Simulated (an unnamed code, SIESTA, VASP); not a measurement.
One structure in several programs: LaC₂ (P1, 3 atoms in the cell)

Self-consistent single point, at a second geometry (atoms moved at random). First geometry:

```xyz
3
Lattice="-1.9772 1.9772 3.2882 1.9772 -1.9772 3.2882 1.9772 1.9772 -3.2882" Properties=species:S:1:pos:R:3 pbc="T T T"
La     0.0000     0.0000     0.0000
C      0.0000     0.0000     2.6428
C      0.0000     0.0000     3.9337
```

Second geometry:
```xyz
3
Lattice="-1.9772 1.9772 3.2882 1.9772 -1.9772 3.2882 1.9772 1.9772 -3.2882" Properties=species:S:1:pos:R:3 pbc="T T T"
La    -0.0357     0.0284     0.0160
C      0.0424    -0.0007     2.6139
C     -0.0067    -0.0278     3.9466
```

Shared settings, as the unnamed code writes them: kpoints.mp_grid.grid = 14 14 14; scf.occupations.method = fermi_dirac; scf.occupations.width = 0.0073 Ry. Potentials and cutoffs stand in the table.

```
code                                                                                                                            model  ΔF from the first geometry (meV/atom)  pressure (GPa)  largest force (eV/Å)       cutoff
------  -----------------------------------------------------------------------------------------------------------------------------  -------------------------------------  --------------  --------------------  -----------
VASP                                                                                       PBEsol, VASP's PBE PAW potentials (set 64)                                   18.0           -6.45                 2.057       400 eV
unnamed                                                                                               PBEsol, PAW files made with PBE                                   19.9           -5.84                 2.181      default
SIESTA  GGA PBEsol, numerical atomic orbitals DZP, PseudoDojo PBEsol standard norm-conserving potentials (rewritten from UPF to PSML)                                   -1.0           -2.00                 0.932  grid 350 Ry
```

Size of the force on each atom (eV/Å): Sizes of forces hide their directions.

```csv
code,La1,C2,C3
VASP,0.404,2.057,1.849
unnamed code,0.403,2.181,1.973
SIESTA,0.485,0.932,0.680
```

The spread over the programs that give each value: ΔF from the first geometry within 20.9 meV/atom; pressure within 4.45 GPa; largest force within 1.249 eV/Å.

SIESTA uses small atom-centred bases, whose incompleteness enters pressures, forces and empty levels differently from a plane-wave cutoff. The unnamed code's pressure is given at a fixed set of plane waves, as the other plane-wave codes print theirs; with its correction for the finite basis it is -5.72 GPa. In the pressure, SIESTA (by 4.14) lies more than 1 GPa from the median of the plane-wave programs. In the force vectors, SIESTA (by 1.255) lies more than 0.08 eV/Å from the median of the plane-wave programs.

VASP's run is marked for a possible Pulay error in its stress at this cutoff; no cutoff test was made.

The starting cell comes from a database of computed structures (which also holds hypothetical and non-ambient phases and stackings), without a prior relaxation at this level. Its lattice was rescaled by a random factor within 2.5 % of one. For this run, on top of that: atoms moved at random.

Keys are those of the unnamed code.
